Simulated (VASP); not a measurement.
# BaGaGeH (P1) in VASP: single point with r2SCAN

Aim: the single point of BaGaGeH with r2SCAN.

Program: VASP 6.6.1. These are calculated values, not measurements. Logs are shortened: lines on timing, memory, paths and dates and some standing lists are left out, and cuts for length are marked.

### 1 The cell of the first run

The typed cell holds 4 atoms: a = 4.209 Å, b = 4.348 Å, c = 5.321 Å, α = 89.06°, β = 91.02°, γ = 61.92°.

### 2 Single point, r2SCAN

The input, POSCAR:

```
BaGaGeH
1.0
    2.1321730000      3.6285750000     -0.0381790000
   -2.2700190000      3.7081600000      0.0351970000
   -0.0878520000     -0.0020620000      5.3200210000
Ge Ba Ga H
1 1 1 1
Direct
    0.3784040000      0.3182180000      0.4471640000
    0.9980750000      0.9923850000      0.9816160000
    0.6774180000      0.6454440000      0.5762930000
    0.6405220000      0.6514170000      0.8683720000
```

The input, INCAR.step1:

```
SYSTEM = BaGaGeH
  PREC = Accurate
  ENCUT = 550
  ISMEAR = -1
  SIGMA = 0.1
  LREAL = .False.
  LASPH = .True.
  NELM = 120
  NBANDS = 27
  GGA = PE
  ALGO = Normal
  EDIFF = 1E-5
  LWAVE = .True.
  LCHARG = .False.
  GGA_COMPAT = .False.
```

The input, INCAR.step2:

```
SYSTEM = BaGaGeH
  PREC = Accurate
  ENCUT = 550
  EDIFF = 1E-6
  ISMEAR = -1
  SIGMA = 0.1
  LREAL = .False.
  LASPH = .True.
  NELM = 120
  ALGO = Normal
  ISIF = 2
  LWAVE = .False.
  LCHARG = .True.
  METAGGA = R2SCAN
  LMIXTAU = .True.
  LELF = .True.
  LVHAR = .True.
  NBANDS = 27
  ISTART = 1
  GGA_COMPAT = .False.
```

The input, KPOINTS:

```
Automatic mesh
0
Gamma
  5 5 4
  0.5 0.5 0
```

Potentials or basis: VASP PAW PBE potentials, release 64 (Ge_d, Ba_sv, Ga_d, H).

Launch:

```
cat potpaw_PBE.64/Ge_d/POTCAR potpaw_PBE.64/Ba_sv/POTCAR potpaw_PBE.64/Ga_d/POTCAR potpaw_PBE.64/H/POTCAR > POTCAR
cp INCAR.step1 INCAR
mpirun -np 1 vasp_std > vasp.out
cp INCAR.step2 INCAR
mpirun -np 1 vasp_std > vasp.out
```

OUTCAR:

```text
SYSTEM = BaGaGeH
   PREC = Accurate
   ENCUT = 550
   EDIFF = 1E-6
   ISMEAR = -1
   LREAL = .False.
   LASPH = .True.
   NELM = 120
   ISIF = 2
   METAGGA = R2SCAN
   ISTART = 1

 ion  position               nearest neighbor table
   1  0.378  0.318  0.447-   3 2.40   3 2.66   3 2.71   2 3.44   2 3.53   2 3.58   2 3.61
   2  0.998  0.992  0.982-   4 2.49   4 2.59   4 2.63   3 3.26   3 3.27   3 3.37   1 3.44   1 3.53
                             1 3.58   1 3.61
   3  0.677  0.645  0.576-   4 1.56   1 2.40   1 2.66   1 2.71   2 3.26   2 3.27   2 3.37
   4  0.641  0.651  0.868-   3 1.56   2 2.49   2 2.59   2 2.63

  LATTYP: Found a triclinic cell.
 ALAT       =     4.4035227051
 B/A-ratio  =     0.9873801126
 C/A-ratio  =     1.2082932409
 COS(alpha) =     0.0163837908
 COS(beta)  =     0.0331599730
 COS(gamma) =     0.5374801453

  Lattice vectors:

 A1 = (   4.4021920000,  -0.0795850000,  -0.0733760000)
 A2 = (   2.2700190000,  -3.7081600000,  -0.0351970000)
 A3 = (   0.0878520000,   0.0020620000,  -5.3200210000)

Analysis of symmetry for initial positions (statically):
=====================================================================
 Subroutine PRICEL returns:
 Original cell was already a primitive cell.

 Routine SETGRP: Setting up the symmetry group for a
 triclinic supercell.

 Subroutine GETGRP returns: Found  1 space group operations
 (whereof  1 operations were pure point group operations)
 out of a pool of  2 trial point group operations.

The static configuration has the point symmetry C_1 .

Analysis of symmetry for dynamics (positions and initial velocities):
=====================================================================
 Subroutine PRICEL returns:
 Original cell was already a primitive cell.

 Routine SETGRP: Setting up the symmetry group for a
 triclinic supercell.

 Subroutine GETGRP returns: Found  1 space group operations
 (whereof  1 operations were pure point group operations)
 out of a pool of  2 trial point group operations.

The dynamic configuration has the point symmetry C_1 .

 Subroutine INISYM returns: Found  1 space group operations
 (whereof  1 operations are pure point group operations),
 and found     1 'primitive' translations

----------------------------------------------------------------------------------------

                                     Primitive cell

  volume of cell :      85.8594

  direct lattice vectors                    reciprocal lattice vectors
     2.132173000  3.628575000 -0.038179000     0.229765890  0.140618925  0.003848735
    -2.270019000  3.708160000  0.035197000    -0.224832881  0.132074658 -0.003661580
    -0.087852000 -0.002062000  5.320021000     0.003136393  0.000135349  0.188021028

  length of vectors
     4.208821197  4.347950744  5.320746721     0.269408350  0.260781416  0.188047234

  position of ions in fractional coordinates (direct lattice)
     0.378404000  0.318218000  0.447164000
     0.998075000  0.992385000  0.981616000
     0.677418000  0.645444000  0.576293000
     0.640522000  0.651417000  0.868372000

  ion indices of the primitive-cell ions
   primitive index   ion index
                 1           1
                 2           2
                 3           3
                 4           4

----------------------------------------------------------------------------------------

 KPOINTS: Automatic mesh

Automatic generation of k-mesh.
 Grid dimensions read from file:
 generate k-points for:    5    5    4

 Generating k-lattice:

  Cartesian coordinates                     Fractional coordinates (reciprocal lattice)
     0.045953178  0.028123785  0.000769747     0.200000000 -0.000000000  0.000000000
    -0.044966576  0.026414932 -0.000732316    -0.000000000  0.200000000  0.000000000
     0.000784098  0.000033837  0.047005257     0.000000000 -0.000000000  0.250000000

  Length of vectors
     0.053881670  0.052156283  0.047011809

  Shift w.r.t. Gamma in fractional coordinates (k-lattice)
     0.500000000  0.500000000  0.000000000

 Subroutine IBZKPT returns following result:
 ===========================================

 Found     51 irreducible k-points:

 Following reciprocal coordinates:
            Coordinates               Weight
  0.100000  0.100000 -0.000000      2.000000
  0.300000  0.100000  0.000000      2.000000
  0.500000  0.100000  0.000000      2.000000
 -0.300000  0.100000 -0.000000      2.000000
 -0.100000  0.100000  0.000000      2.000000
  0.100000  0.300000  0.000000      2.000000
[... 16 lines left out ...]
 -0.100000  0.300000  0.250000      2.000000
  0.100000  0.500000  0.250000      2.000000
 [... further k-points ...]
   k-points           NKPTS =     51   k-points in BZ     NKDIM =     51   number of bands    NBANDS=     27
   number of dos      NEDOS =    301   number of ions     NIONS =      4
   total plane-waves  NPLWV =  48384
   dimension x,y,z NGX =    32 NGY =   36 NGZ =   42
   dimension x,y,z NGXF=    64 NGYF=   72 NGZF=   84
   ions per type =               1   1   1   1
   NGX,Y,Z   is equivalent  to a cutoff of  12.64, 13.76, 13.12 a.u.
   NGXF,Y,Z  is equivalent  to a cutoff of  25.28, 27.53, 26.25 a.u.
 SYSTEM =  BaGaGeH
   PREC   = accura    normal or accurate (medium, high low for compatibility)
   ISTART =      1    job   : 0-new  1-cont  2-samecut
   ICHARG =      0    charge: 1-file 2-atom 10-const
   ISPIN  =      1    spin polarized calculation?
   LNONCOLLINEAR =      F non collinear calculations
   LSORBIT =      F    spin-orbit coupling
   LASPH  =      T    aspherical Exc in radial PAW
   ENCUT  =  550.0 eV  40.42 Ry    6.36 a.u.   8.05  8.31 10.17*2*pi/ulx,y,z
   NELM   =    120;   NELMIN=  2; NELMDL=  0     # of ELM steps
   EDIFF  = 0.1E-05   stopping-criterion for ELM
   LREAL  =      F    real-space projection
   EDIFFG = 0.1E-04   stopping-criterion for IOM
   NSW    =      0    number of steps for IOM
   IBRION =     -1    ionic relax: 0-MD 1-quasi-New 2-CG
   NFREE  =      0    steps in history (QN), initial steepest desc. (CG)
   ISIF   =      2    stress and relaxation
   ISYM   =      2    0-nonsym 1-usesym 2-fastsym
   POTIM  = 0.5000    time-step for ionic-motion
   TEBEG  =    0.0;   TEEND  =   0.0 temperature during run
   PSTRESS=    0.0 pullay stress
   NELECT =      38.0000    total number of electrons
   NUPDOWN=      -1.0000    fix difference up-down
   EMIN   =  10.00;   EMAX   =-10.00  energy-range for DOS
   EFERMI =   0.00;   METHOD = LEGACY
   ISMEAR =    -1;   SIGMA  =   0.10  broadening in eV -4-tet -1-fermi 0-gaus
   EFERMI_NEDOS =   21; number of points for ismear=-14 and -15
   IALGO  =     38    algorithm
   IMIX   =      4    mixing-type and parameters
     AMIX     =   0.40;   BMIX     =  1.00
     AMIX_MAG =   1.60;   BMIX_MAG =  1.00
  volume/ion in A,a.u.               =      21.46       144.85
  Fermi-wavevector in a.u.,A,eV,Ry     =   1.247594  2.357612 21.177356  1.556492
  Thomas-Fermi vector in A             =   2.381719
   LORBIT       =      0    0 simple, 1 ext, 2 COOP (PROOUT), +10 PAW based schemes
   METAGGA = R2SCAN    functional components
   LHFCALC =     F    Hartree Fock is set to
   AEXX    =    0.0000 exact exchange contribution
   IVDW    =     0    specifies the selected vdW correction
   LEPSILON=     F    determine dielectric tensor
   LRPA    =     F    only Hartree local field effects (RPA)
 non-spin polarized calculation
  energy-cutoff  :      550.00
  volume of cell :       85.86
 maximum number of plane-waves:      2528
   NGX = 17   NGY = 17   NGZ = 21

 number of electron      38.0000001 magnetization

 Free energy of the ion-electron system (eV)
  ---------------------------------------------------
  ext. energy  EPLUGINS =         0.00000000
  ---------------------------------------------------
  free energy    TOTEN  =       -57.21477128 eV

  energy without entropy =      -57.21427182  energy(sigma->0) =      -57.21452155

 E-fermi :   4.0834     XC(G=0): -10.2962

 val. band max:        3.5388575660   @ k =   0.1000   0.1000   0.5000
 cond. band min:       4.5105429499   @ k =   0.5000   0.5000   0.0000
 fundamental gap:      0.9716853838
 Fermi energy:         4.0833904157

 k-point     1 :       0.1000    0.1000   -0.0000
  band No.  band energies     occupation
      1     -25.1401      2.00000
      2     -20.6964      2.00000
      3     -20.6892      2.00000
      4     -20.6373      2.00000
      5     -20.6302      2.00000
      6     -20.6150      2.00000
[... 19 lines left out ...]
     26       8.6874      0.00000
     27       8.8418      0.00000

 k-point     2 :       0.3000    0.1000    0.0000
  band No.  band energies     occupation
      1     -25.1127      2.00000
      2     -20.6968      2.00000
      3     -20.6876      2.00000
      4     -20.6376      2.00000
      5     -20.6304      2.00000
      6     -20.6144      2.00000
[... 19 lines left out ...]
     26       9.3738      0.00000
     27      10.9604      0.00000

 k-point     3 :       0.5000    0.1000    0.0000
  band No.  band energies     occupation
      1     -25.0878      2.00000
      2     -20.6967      2.00000
      3     -20.6865      2.00000
      4     -20.6378      2.00000
      5     -20.6307      2.00000
      6     -20.6137      2.00000
[... 19 lines left out ...]
     26      10.9103      0.00000
     27      12.1441      0.00000

 k-point     4 :      -0.3000    0.1000   -0.0000
  band No.  band energies     occupation
      1     -25.1001      2.00000
      2     -20.6962      2.00000
      3     -20.6876      2.00000
      4     -20.6375      2.00000
      5     -20.6308      2.00000
      6     -20.6139      2.00000
[... 19 lines left out ...]
     26      10.8564      0.00000
     27      11.4756      0.00000

 k-point     5 :      -0.1000    0.1000    0.0000
  band No.  band energies     occupation
      1     -25.1324      2.00000
      2     -20.6960      2.00000
      3     -20.6894      2.00000
      4     -20.6372      2.00000
      5     -20.6305      2.00000
      6     -20.6147      2.00000
[... 19 lines left out ...]
     26       9.0112      0.00000
     27       9.7951      0.00000

 k-point     6 :       0.1000    0.3000    0.0000
  band No.  band energies     occupation
      1     -25.1187      2.00000
      2     -20.6956      2.00000
      3     -20.6894      2.00000
      4     -20.6375      2.00000
      5     -20.6305      2.00000
      6     -20.6144      2.00000
[... 444 lines left out ...]
      1     -25.0860      2.00000
      2     -20.6967      2.00000
      3     -20.6867      2.00000
      4     -20.6379      2.00000
      5     -20.6304      2.00000
      6     -20.6137      2.00000
[... 19 lines left out ...]
     26      10.4004      0.00000
     27      11.0114      0.00000

 k-point    22 :      -0.3000    0.3000    0.2500
  band No.  band energies     occupation
      1     -25.0856      2.00000
      2     -20.6956      2.00000
      3     -20.6879      2.00000
      4     -20.6377      2.00000
      5     -20.6306      2.00000
      6     -20.6135      2.00000
[... 19 lines left out ...]
     26      11.0892      0.00000
     27      11.2363      0.00000

 k-point    23 :      -0.1000    0.3000    0.2500
  band No.  band energies     occupation
      1     -25.1053      2.00000
      2     -20.6948      2.00000
      3     -20.6897      2.00000
      4     -20.6374      2.00000
      5     -20.6307      2.00000
      6     -20.6139      2.00000
[... 19 lines left out ...]
     26      10.5984      0.00000
     27      11.2230      0.00000

 k-point    24 :       0.1000    0.5000    0.2500
  band No.  band energies     occupation
      1     -25.0968      2.00000
      2     -20.6947      2.00000
      3     -20.6896      2.00000
      4     -20.6376      2.00000
      5     -20.6307      2.00000
      6     -20.6137      2.00000
[... 19 lines left out ...]
     26      10.7626      0.00000
     27      11.3848      0.00000

 [... further k-points ...]

------------------------ aborting loop because EDIFF is reached ----------------------------------------

  FORCE on cell =-STRESS in cart. coord.  units (eV):
  Direction    XX          YY          ZZ          XY          YZ          ZX
  --------------------------------------------------------------------------------------
  -------------------------------------------------------------------------------------
  Total       -0.2738924      2.1018878      1.9119978      0.5029619      1.1132706      0.4564308
  in kB       -5.1109618     39.2222283     35.6787898      9.3855093     20.7741590      8.5172160
  external PRESSURE =      23.2633521 kB  Pullay stress =       0.0000000 kB

 VOLUME and BASIS-vectors are now :
 -----------------------------------------------------------------------------
  energy-cutoff  :      550.00
  volume of cell :       85.86
      direct lattice vectors                 reciprocal lattice vectors
     2.132173000  3.628575000 -0.038179000     0.229765890  0.140618925  0.003848735
    -2.270019000  3.708160000  0.035197000    -0.224832881  0.132074658 -0.003661580
    -0.087852000 -0.002062000  5.320021000     0.003136393  0.000135349  0.188021028

 POSITION                                       TOTAL-FORCE (eV/Angst)
 -----------------------------------------------------------------------------------
      0.04518      2.55215      2.37568        -0.466586     -1.390430     -0.063507
     -0.21090      7.29949      5.21904         0.062077      0.032922      0.691662
     -0.07143      4.85028      3.06275         0.229992      1.040857     -1.872792
     -0.18931      4.73795      4.61823         0.174517      0.316652      1.244636
 -----------------------------------------------------------------------------------
    total drift:                               -0.002441     -0.003920      0.011141

  FREE ENERGIE OF THE ION-ELECTRON SYSTEM (eV)
  ---------------------------------------------------
  free  energy   TOTEN  =       -57.2147712832 eV

  energy  without entropy=      -57.2142718152  energy(sigma->0) =      -57.21452155
```

It took 6 min on 1 thread of Intel Xeon 8481C, shared host; peak memory 0.33 GiB.

Results:

```
Free energy            : -57.2148 eV
Pressure               : 2.3 GPa
Largest force          : 2.155 eV/Å
Band gap on the k mesh : 0.97 eV (least direct gap 1.37 eV)
```

Forces in eV/Å, atoms in the order of the input:
```
Ge  -0.467 -1.390 -0.064
Ba   0.062  0.033  0.692
Ga   0.230  1.041 -1.873
H    0.175  0.317  1.245
```

Stress tensor (GPa, compression positive):
```
-0.51  0.94  0.85
 0.94  3.92  2.08
 0.85  2.08  3.57
```

Levels at points of the mesh, in eV from the valence-band top:
| k point | band 17 | band 18 | band 19 | band 20 | band 21 | band 22 |
| --- | --- | --- | --- | --- | --- | --- |
| (0.50, 0.50, 0.00) | -3.61 | -1.25 | -0.81 | 0.97 | 1.72 | 3.14 |
| (0.50, 0.50, 0.50) | -3.96 | -1.79 | -1.07 | 2.20 | 3.53 | 4.07 |

Caveat: the PAW data sets were made with another functional, which shifts forces and pressure a little; spin-orbit coupling is left out, which moves the levels of the heavy elements; a shifted mesh leaves out Γ, where band edges can lie.
